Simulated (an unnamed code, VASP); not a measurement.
**Cross-check of HfC between VASP and the unnamed code**

Aim: how closely do two programs agree when they are given the same cell, functional and k mesh? The cell is generated by rule, not measured, and may not be a known phase. The cell is taken from a series of runs on this material, whose earlier steps may have relaxed, scaled, displaced or heated it; both programs get it as it stands.

Program: the unnamed code. Level of theory: plane waves, with VASP 6.6.1 beside it; PBEsol. Results are calculated unless marked as measured.

The structure was built from a prototype and need not be the compound's stable phase.

## (1) The starting structure

Symmetry: P4/nmm, No. 129, tetragonal system. Conventional cell: a = 4.057 Å, b = 4.057 Å, c = 2.869 Å, α = 90.00°, β = 90.00°, γ = 90.00°. Hf has 4 C at 2.19 Å nearest. C has 4 Hf at 2.19 Å nearest. Farther neighbours are not listed.

As a file:

```
Hf C
1.0
    -2.86877    0.00000    0.00000
     0.00000   -2.86877   -2.86877
     0.00000   -2.86877    2.86877
Hf C
2 2
Direct
  0.00000 0.50000 0.50000
  0.00000 0.00000 0.00000
  0.70915 0.00000 0.50000
  0.29085 0.50000 0.00000
```

## (2) VASP: single point, PBEsol, pair 1

With cell and atoms fixed, the geometry can't cause a difference; cores, projectors, grids and the points listed under the comparison can.

Lines of VASP's logs that name or quote its potential files are left out.

File INCAR:

```
SYSTEM = HfC
PREC = Accurate
ENCUT = 600
EDIFF = 1E-06
NELM = 120
ISMEAR = 1
SIGMA = 0.2
LREAL = .FALSE.
ALGO = Normal
GGA = PS
NBANDS = 22
LASPH = .TRUE.
LORBIT = 11
LWAVE = .FALSE.
LCHARG = .FALSE.
ISIF = 2
GGA_COMPAT = .FALSE.
KPAR = 2
```

File POSCAR:

```
HfC
1.0
   -2.8687710495      0.0000000000      0.0000000000
    0.0000000000     -2.8687710495     -2.8687710495
    0.0000000000     -2.8687710495      2.8687710495
Hf C
2 2
Direct
    0.0000000000      0.5000000000      0.5000000000
    0.0000000000      0.0000000000      0.0000000000
    0.7091487922      0.0000000000      0.5000000000
    0.2908512078      0.5000000000      0.0000000000
```

File KPOINTS:

```
Automatic mesh
0
Gamma
14 10 10
0 0 0
```

PAW data sets: Hf_sv and C (PBE family, release 64).

On the command line:

```console
$ mpirun -np 2 vasp_std
```

Numbers of over 12 decimals in the logs are rounded to 6 here.

The program printed:

```text
[banner, memory and clock lines left out]
running    2 mpi-ranks, on    1 nodes
 distrk:  each k-point on    1 cores,    2 groups
 distr:  one band on    1 cores,    1 groups

 POSCAR found type information on POSCAR HfC
 POSCAR found :  2 types and       4 ions
|                                                                             |
|               ----> ADVICE to this user running VASP <----                  |
|                                                                             |
|     You enforced a specific xc type in the INCAR file but a different       |
|     [... a line on the potential file left out ...]
|     I HOPE YOU KNOW WHAT YOU ARE DOING!                                     |
|                                                                             |

 LDA part: xc-table for (Slater+PW92), standard interpolation
 POSCAR, INCAR and KPOINTS ok, starting setup
 FFT: planning ... GRIDC
 FFT: planning ... GRID_SOFT
 FFT: planning ... GRID
 WAVECAR not read
 entering main loop
       N       E                     dE             d eps       ncg     rms          rms(c)
DAV:   1     0.257070162660E+03    0.25707E+03   -0.19585E+04  7400   0.160E+03
DAV:   2    -0.388569293557E+02   -0.29593E+03   -0.27845E+03  8626   0.448E+02
DAV:   3    -0.532868369477E+02   -0.14430E+02   -0.14087E+02  9776   0.835E+01
DAV:   4    -0.535078490126E+02   -0.22101E+00   -0.22062E+00  8830   0.103E+01
DAV:   5    -0.535141076743E+02   -0.62587E-02   -0.62543E-02  9828   0.142E+00    0.146E+01
DAV:   6    -0.456905447699E+02    0.78236E+01   -0.39884E+01  8500   0.313E+01    0.578E+00
DAV:   7    -0.453411358802E+02    0.34941E+00   -0.20700E+00  8766   0.824E+00    0.291E+00
DAV:   8    -0.452674365571E+02    0.73699E-01   -0.40920E-01  8444   0.377E+00    0.753E-01
DAV:   9    -0.452519168960E+02    0.15520E-01   -0.54392E-02 10064   0.124E+00    0.272E-01
DAV:  10    -0.452519089038E+02    0.79922E-05   -0.20762E-03  8692   0.364E-01    0.875E-02
DAV:  11    -0.452518830423E+02    0.25861E-04   -0.38755E-04  9376   0.101E-01    0.257E-02
DAV:  12    -0.452518796427E+02    0.33996E-05   -0.31941E-05  9672   0.372E-02    0.714E-03
DAV:  13    -0.452518799136E+02   -0.27089E-06   -0.83586E-07  5932   0.720E-03
   1 F= -.45251880E+02 E0= -.45251469E+02  d E =-.123332E-02
```

From OUTCAR (step 2):

```text
ion  position               nearest neighbor table
   1  0.000  0.500  0.500-   3 2.19   4 2.19   4 2.19   3 2.19   2 2.87   2 2.87   2 2.87   2 2.87
                             3 2.87   3 2.87   4 2.87   4 2.87
   2  0.000  0.000  0.000-   3 2.19   4 2.19   3 2.19   4 2.19   1 2.87   1 2.87   1 2.87   1 2.87
                             3 2.87   3 2.87   4 2.87   4 2.87
   3  0.709  0.000  0.500-   1 2.19   2 2.19   2 2.19   1 2.19   1 2.87   2 2.87   2 2.87   1 2.87

  LATTYP: Found a simple tetragonal cell.
 ALAT       =     4.0570549255
 C/A-ratio  =     0.7071067812

 Subroutine GETGRP returns: Found 16 space group operations
 (whereof  8 operations were pure point group operations)

The static configuration has the point symmetry D_2d.
 The point group associated with its full space group is D_4h.

 Found    168 irreducible k-points:

   k-points           NKPTS =    168   k-points in BZ     NKDIM =    168   number of bands    NBANDS=     22

   dimension x,y,z NGX =    24 NGY =   32 NGZ =   32
   dimension x,y,z NGXF=    48 NGYF=   64 NGZF=   64

   ENCUT  =  600.0 eV  44.10 Ry    6.64 a.u.   5.73  8.10  8.10*2*pi/ulx,y,z

   NELECT =      32.0000    total number of electrons

 k-points in reciprocal lattice and weights: Automatic mesh
   0.00000000  0.00000000  0.00000000       0.001
   0.07142857  0.00000000  0.00000000       0.001
   0.14285714  0.00000000  0.00000000       0.001
   0.21428571  0.00000000  0.00000000       0.001
   0.28571429  0.00000000  0.00000000       0.001
   0.35714286  0.00000000  0.00000000       0.001
   0.42857143  0.00000000  0.00000000       0.001
   0.50000000  0.00000000  0.00000000       0.001
   0.00000000  0.10000000  0.00000000       0.003
[...]
0.42857143  0.50000000  0.50000000       0.001
   0.50000000  0.50000000  0.50000000       0.001

 average (electrostatic) potential at core
       1 -60.8661       2 -60.8661       3 -45.4460       4 -45.4460

 E-fermi :   8.3245

 k-point     1 :       0.0000    0.0000    0.0000
  band No.  band energies     occupation
    ...
     13       6.4533      2.00000
     14       6.4806      2.00000
     15       7.5280      2.00000
     16       7.8531      2.00429
     17       7.8531      2.00429
     18       9.9012     -0.00000
     19      13.0889      0.00000
     20      14.1430      0.00000
     21      14.1430      0.00000
     22      14.6966      0.00000

 k-point     2 :       0.0714    0.0000    0.0000
  band No.  band energies     occupation
    ...
     13       6.1903      2.00000
     14       6.5283      2.00000
     15       7.8042      2.00146
     16       7.9402      2.02045
     17       7.9402      2.02045
     18       9.5453     -0.00000
     19      12.7298      0.00000
     20      14.1309      0.00000
     21      14.1309      0.00000
     22      14.7172      0.00000

 k-point     3 :       0.1429    0.0000    0.0000
  band No.  band energies     occupation
    ...
     12       5.6099      2.00000
     13       5.6099      2.00000
     14       6.6658      2.00000
     15       8.0289      2.05727
     16       8.0289      2.05727
     17       8.6161     -0.05895
     18       8.6651     -0.03682
     19      12.2894     -0.00000
     20      14.0990      0.00000
     21      14.0990      0.00000
    ...

  Total        2.0721515      9.4458754      9.4458754      0.0000000      0.0000000      0.0000000
  in kB       70.3095664    320.5052390    320.5052390      0.0000000      0.0000000      0.0000000
  external PRESSURE =     237.1066814 kB  Pullay stress =       0.0000000 kB

  energy-cutoff  :      600.00
  volume of cell :       47.22
      direct lattice vectors                 reciprocal lattice vectors
    -2.868771049  0.000000000  0.000000000    -0.348581320  0.000000000  0.000000000
     0.000000000 -2.868771049 -2.868771049     0.000000000 -0.174290660 -0.174290660
     0.000000000 -2.868771049  2.868771049     0.000000000 -0.174290660  0.174290660

 POSITION                                       TOTAL-FORCE (eV/Angst)
 -----------------------------------------------------------------------------------
      0.00000     -2.86877      0.00000         0.000000     -0.000000     -0.000000
      0.00000      0.00000      0.00000         0.000000     -0.000000     -0.000000
     -2.03439     -1.43439      1.43439         0.822037     -0.000000     -0.000000
     -0.83439     -1.43439     -1.43439        -0.822037      0.000000      0.000000
 -----------------------------------------------------------------------------------
    total drift:                                0.000000     -0.000000      0.000000

  FREE ENERGIE OF THE ION-ELECTRON SYSTEM (eV)
  ---------------------------------------------------
  free  energy   TOTEN  =       -45.2518799136 eV

  energy  without entropy=      -45.2506465946  energy(sigma->0) =      -45.25146881

 total charge
# of ion       s       p       d       tot
------------------------------------------
    1        2.103   6.005   1.625   9.733
    2        2.103   6.005   1.625   9.733
    3        0.882   1.509   0.000   2.391
    4        0.882   1.509   0.000   2.391
--------------------------------------------------
tot          5.970  15.027   3.250  24.248

[... 3 further parts left out ...]
```

The run ends at a pressure of 23.71 GPa, with forces up to 0.82 eV/Å.

## (3) the unnamed code: single point, PBEsol, pair 1

The unnamed code runs on its default PAW (the set named soft_2) files.

The same cell, functional, mesh and smearing now go to the unnamed code, which takes its cutoff from its data sets.

File input.yaml:

```yaml
crystal:
  lattice:
    - [-2.8687710495, 0.0, 0.0]
    - [0.0, -2.8687710495, -2.8687710495]
    - [0.0, -2.8687710495, 2.8687710495]
  atoms:
    - { symbol: Hf, position: [1.0, 0.5, 0.5] }
    - { symbol: Hf, position: [1.0, 0.0, 0.0] }
    - { symbol: C, position: [0.7091487922, 0.0, 0.5] }
    - { symbol: C, position: [0.2908512078, 0.5, 0.0] }
kpoints:
  mp_grid: { grid: [14, 10, 10] }
hamiltonian:
  xc: pbesol
scf:
  occupations: { method: methfessel_paxton, width: 0.2 }
output:
  forces: true
  stress: true
  eigenvalues: true
```

On the command line:

```console
$ dft run input.yaml --threads 4 --pin off --max-ram 7168MiB --backend cpu --events-out ev --progress --plain --runs-dir out
```

The program printed:

```text
Engine: dft, aarch64-unknown-linux-gnu
Pseudopotentials: kind: paw
Pseudopotential: Hf, paw, valence charge 26, recommended cutoff 420 eV (normal), Hf.paw
Pseudopotential: C, paw, valence charge 4, recommended cutoff 420 eV (normal), C.paw
Functional definition: PBEsol
  exchange = pbesol_x
  correlation = pbesol_c
Crystal: 4 atoms, lattice volume = 47.219 Å³
Basis set: ecut = 420 eV, 929 PW (Γ), exchange–correlation on 40×60×60 points (8 copies of the dense FFT grid, shifted against one another)
Bands: 36, of which v1, the nominal top of the filled ones, is band 30 counted from 1 (29 counted from 0)
Symmetry: 16 space group operations
Space group: P4/nmm (ITA 129), of the structure as read, at distance tolerance 3.6e-5 Å
k-points: 168 of 1400
Non-local potential: Hf, projectors of the file, l = 0: 3, l = 1: 2, l = 2: 2, l = 3: 3
Non-local potential: C, projectors of the file, l = 0: 2, l = 1: 2, l = 2: 1
PAW form: soft (Blöchl's): semilocal exchange-correlation on the pseudo side does not see the compensation charge
PAW frozen core: Hf, regenerated for the run's functional, and the local potential with it (the file was generated under x = pbe(κ = 0.804, μ = 0.219515), c = pbe(β = 0.066725))
PAW frozen core: C, regenerated for the run's functional, and the local potential with it (the file was generated under x = pbe(κ = 0.804, μ = 0.219515), c = pbe(β = 0.066725))
PAW one-centre angular grid: Hf, 590 points (default); XC on 64 Gauss nodes
PAW one-centre angular grid: C, 110 points (default); XC on 64 Gauss nodes
Initial density: superposition of atomic densities (neutral atoms: chi_scale 0, normalization atom), corrected by the library's trained network
Initial wavefunctions: pseudopotential atomic-orbital guess
Functional: x = pbesol(κ = 0.804, μ = 0.123457), c = pbesol(β = 0.046)
SCF iter   1: F=—  HF=-31688.655903 eV  |F-HF|=—  |Δ(HF+E_count)|=         —  Δρ=1.26e-2  dr2=9.74e-2  ethr=1.77e-3  ⟨swp⟩=4.5  Hψ=18808  notcnv=0  defer=2
preconditioner: auto → Kerker (q_TF=auto, 2.839 Å⁻¹)  [metal: Δε(μ)=0.033 eV  Ē_g=16.804 eV  σ=0.200 eV  W_gap=0.14  n_scr=18 (ndim 8)  ℏωp=40.4 eV  f_vac=0.000  D(μ)=1.60/eV (n_scr^D=10)]
SCF iter   2: F=—  HF=-31688.638095 eV  |F-HF|=—  |Δ(HF+E_count)|=   1.78e-2  S|Δr|=    0.00e0  Δρ=4.09e-3  dr2=7.59e-3  ethr=1.62e-4  ⟨swp⟩=1.3  Hψ=7479  notcnv=0  defer=2
SCF iter   3: F=—  HF=-31688.637584 eV  |F-HF|=—  |Δ(HF+E_count)|=   5.11e-4  S|Δr|=    0.00e0  Δρ=1.39e-3  dr2=6.09e-4  ethr=1.27e-5  ⟨swp⟩=2.7  Hψ=9635  notcnv=0  defer=2
SCF iter   4: F=—  HF=-31688.637650 eV  |F-HF|=—  |Δ(HF+E_count)|=   6.59e-5  S|Δr|=    0.00e0  Δρ=7.44e-4  dr2=1.61e-4  ethr=1.02e-6  ⟨swp⟩=2.0  Hψ=10885  notcnv=0  defer=2
SCF iter   5: F=—  HF=-31688.637616 eV  |F-HF|=—  |Δ(HF+E_count)|=   3.35e-5  S|Δr|=    0.00e0  Δρ=1.71e-4  dr2=1.01e-5  ethr=2.69e-7  ⟨swp⟩=2.0  Hψ=9418  notcnv=0  defer=2
SCF iter   6: F=—  HF=-31688.637616 eV  |F-HF|=—  |Δ(HF+E_count)|=   3.29e-7  S|Δr|=    0.00e0  Δρ=2.79e-5  dr2=2.73e-7  ethr=1.69e-8  ⟨swp⟩=2.1  Hψ=7819  notcnv=0  defer=2
SCF iter   7: F=-31688.637616 eV  HF=-31688.637616 eV  |F-HF|=2.13e-8  |Δ(HF+E_count)|=   2.89e-8  S|Δr|=    0.00e0  Δρ=7.79e-6  dr2=2.53e-8  ethr=1.67e-10  ⟨swp⟩=8.6  Hψ=26002  notcnv=0
SCF 1 converged in 7 iterations: F = -31688.637616 eV  dr2 = 2.53e-8
  greatest PAW one-centre occupation: 0.998 electrons in one spin orbital (limit 2), on the Hf atom at site 1 (counted from 0), in its partial waves of l = 3
SCF converged after 7 iterations
Stability not checked: this state was not tested for a lower state beside it, because cold or Methfessel-Paxton smearing, or corrected tetrahedra, fill the levels in a way that the test cannot read (fill_not_monotonic; see scf.lower_state_search)
Free energy (F): -31688.637616 eV
Harris-Foulkes:  -31688.637616 eV  (|F-HF|=2.13e-8)
Internal energy: -31688.635788 eV  (E = F + TS)
E sigma→0 (E₀):  -31688.637159 eV
Entropy (-TS):   -0.001828 eV (-0.457 meV/atom)
Fermi energy:    21.492301 eV
Step filling:    the computed levels leave a gap of 0.0055 eV = 0.0 smearing widths at the electron count; against every level under it full and every level over it empty, smearing changes F+E_penalty+E_count by -0.261 meV and its σ→0 estimate by +0.196 meV
--- Per-component energies (eV) ---
  E_band       = 311.301860
  E_kinetic    = 1041.189438
  E_local      = -9923.269303  (includes V_loc(G=0)·N_el)
  E_nonlocal   = -2419.671082
  E_hartree    = 4728.233300
  E_xc         = -697.475488
  E_vxc        = -659.380798  (∫ρ·V_xc dr)
  E_paw        = -13809.167734  (= ΣΔE_a)
  E_vpaw       = 2815.978570  (= ΣTr[D̂ρ^β])
  E_aug_tail   = 0.000011  (compensation charges beyond the density's cutoff)
  E_ewald      = -10611.019313
  E_core_change = 2.544384  (= ΣΔE_core)
  E_smearing   = -0.001828  (= −TS)
  E_closure    = 0.000000  (closes the sum)
  Σ components = -31688.637616   (vs F -31688.637616, Δ=0.00e0)
--- Forces (eV/Å), atoms counted from 1 ---
  atom   1  Hf     0.00000000     0.00000000    -0.00000000
  atom   2  Hf     0.00000000     0.00000000    -0.00000000
  atom   3  C      0.75295521     0.00000000     0.00000000
  atom   4  C     -0.75295521    -0.00000000     0.00000000
  max |Σ_I F_I| component: 4.44e-16 eV/Å
--- Stress (GPa, compression-positive) ---
        7.512294       0.000000       0.000000
        0.000000      32.409398       0.000000
        0.000000       0.000000      32.409398
  P = ⅓ Tr σ = 24.1104 GPa (241.104 kbar)
--- Band table (eV; the first three rows and the last of 168) ---
  k-point 0: bands = [... 26 lower, 19.6070, 19.6445, 20.6759, 21.0431, 21.0431, 23.0376, 26.2208, 27.3123, ... 2 higher]
  k-point 1: bands = [... 26 lower, 19.5434, 19.5867, 20.8498, 20.9868, 21.3002, 23.1126, 25.9033, 26.7703, ... 2 higher]
  k-point 2: bands = [... 26 lower, 19.3762, 19.5292, 20.3605, 21.3483, 21.9242, 23.2219, 25.3090, 26.2047, ... 2 higher]
  k-point 167: bands = [... 26 lower, 18.3914, 18.3914, 19.0966, 19.0966, 24.9499, 24.9499, 25.0459, 25.0459, ... 2 higher]
```

Wall time 3.3 s (4 threads of Arm Neoverse V2, shared host); peak memory 0.49 GiB.

The run ends at a pressure of 24.11 GPa, with forces up to 0.75 eV/Å.

## (4) Comparison

Known differences besides the potentials themselves: VASP's data sets are picked here by the valence electrons of the unnamed code's; the data sets hold 60 valence electrons in the unnamed code (on its default PAW (the set named soft_2) files) and 32 in VASP; the cutoff is 420 eV in the unnamed code and 600 eV in VASP; the unnamed code makes its cores anew for this functional, VASP keeps those of its PBE data sets. Total energies have different zeros and are not compared.

Both answers:

| quantity | unnamed code | VASP | difference |
| --- | --- | --- | --- |
| pressure (GPa) | 24.11 | 23.71 | +0.40 |

Forces (eV/Å; atoms numbered as in POSCAR):

```csv
atom,"unnamed code x, y, z","VASP x, y, z"
Hf1,"0.000, 0.000, 0.000","0.000, 0.000, 0.000"
Hf2,"0.000, 0.000, 0.000","0.000, 0.000, 0.000"
C3,"0.753, 0.000, 0.000","0.822, 0.000, 0.000"
C4,"-0.753, 0.000, 0.000","-0.822, 0.000, 0.000"
```

The forces differ by 28 meV/Å r.m.s., which is 8.4 % of the r.m.s. force of 0.336 eV/Å (both taken over all components).

## (5) VASP: single point, PBEsol, pair 2

With cell and atoms fixed, the geometry can't cause a difference; cores, projectors, grids and the points listed under the comparison can. This pair takes another cell of the material, with 8 atoms against 4 for the pair before.

Edit INCAR of step 2 so:

```diff
@@ -10,3 +10,3 @@
 GGA = PS
-NBANDS = 22
+NBANDS = 36
 LASPH = .TRUE.
```

File POSCAR:

```
HfC
1.0
   -2.8687710495      0.0000000000      0.0000000000
    0.0000000000      0.0000000000     -5.7375420989
    0.0000000000     -5.7375420989     -2.8687710495
Hf C
4 4
Direct
    0.0000000000      0.5000000000      0.0000000000
    0.0000000000      0.0000000000      0.0000000000
    0.0000000000      0.2500000000      0.5000000000
    0.0000000000      0.7500000000      0.5000000000
    0.4721134944      0.6250000000      0.2500000000
    0.5278865056      0.1250000000      0.2500000000
    0.5278865056      0.3750000000      0.7500000000
    0.4721134944      0.8750000000      0.7500000000
```

File KPOINTS:

```
Automatic mesh
0
Gamma
12 8 8
0 0 0
```

PAW data sets: Hf_pv and C (PBE family, release 64).

On the command line:

```console
$ mpirun -np 2 vasp_std
```

The program printed:

```text
[banner, memory and clock lines left out]
running    2 mpi-ranks, on    1 nodes
[...]
[... a notice as in an earlier step ...]

 LDA part: xc-table for (Slater+PW92), standard interpolation
 POSCAR, INCAR and KPOINTS ok, starting setup
[...]
entering main loop
       N       E                     dE             d eps       ncg     rms          rms(c)
DAV:   1     0.251072928521E+03    0.25107E+03   -0.33115E+04 10592   0.171E+03
DAV:   2    -0.701911973948E+02   -0.32126E+03   -0.31166E+03 12596   0.388E+02
DAV:   3    -0.894445989599E+02   -0.19253E+02   -0.18780E+02 13088   0.641E+01
DAV:   4    -0.897955183486E+02   -0.35092E+00   -0.34994E+00 12760   0.896E+00
[...]
DAV:  12    -0.781569548362E+02    0.14321E-03   -0.76582E-04 13024   0.110E-01    0.903E-02
DAV:  13    -0.781569498783E+02    0.49579E-05   -0.38931E-05 12564   0.337E-02    0.149E-01
DAV:  14    -0.781569503215E+02   -0.44327E-06   -0.44581E-06 10868   0.910E-03
   1 F= -.78156950E+02 E0= -.78155879E+02  d E =-.321349E-02
```

From OUTCAR (step 5):

```text
  Total       -1.2425205      0.1358724     -0.4409326      0.0000000      0.0000000      0.0000000
  in kB      -21.0798001      2.3051225     -7.4805769      0.0000000      0.0000000      0.0000000
  external PRESSURE =      -8.7517515 kB  Pullay stress =       0.0000000 kB

 POSITION                                       TOTAL-FORCE (eV/Angst)
 -----------------------------------------------------------------------------------
      0.00000      0.00000     -2.86877         0.000000      0.000000      0.000000
      0.00000      0.00000      0.00000         0.000000      0.000000      0.000000
      0.00000     -2.86877     -2.86877         0.000000      0.000000     -0.000000
      0.00000     -2.86877     -5.73754         0.000000      0.000000     -0.000000
     -1.35439     -1.43439     -4.30316         0.123544     -0.057454     -0.000000
     -1.51439     -1.43439     -1.43439        -0.123544     -0.057454     -0.000000
     -1.51439     -4.30316     -4.30316        -0.123544      0.057454      0.000000
     -1.35439     -4.30316     -7.17193         0.123544      0.057454      0.000000
 -----------------------------------------------------------------------------------
    total drift:                               -0.000000     -0.000000     -0.000000

  FREE ENERGIE OF THE ION-ELECTRON SYSTEM (eV)
  ---------------------------------------------------
  free  energy   TOTEN  =       -78.1569503215 eV

  energy  without entropy=      -78.1537368339  energy(sigma->0) =      -78.15587916

[... 3 further parts left out ...]
[key lines of the parts left out:]
E-fermi :   6.7081
```

Harder data sets than Hf_pv exist (the GW ones), and pressures, volumes and forces can shift noticeably with them.

(Part 1 of 2 ends here.)

[Lines on the potential files, build, host, timing and source positions are cut from VASP's logs without a mark.]

[Logs are printed without paths, hosts, clocks, repeated set-up lines and the standing remarks that a program may print on its own settings, such as how far it seeks lower states.]

[Hosts, paths, dates, database ids (printed as entryN), source tags and the programs' standing remarks are cut or masked in the printed files.]

[VASP runs that did not converge can be left out without a line of their own.]
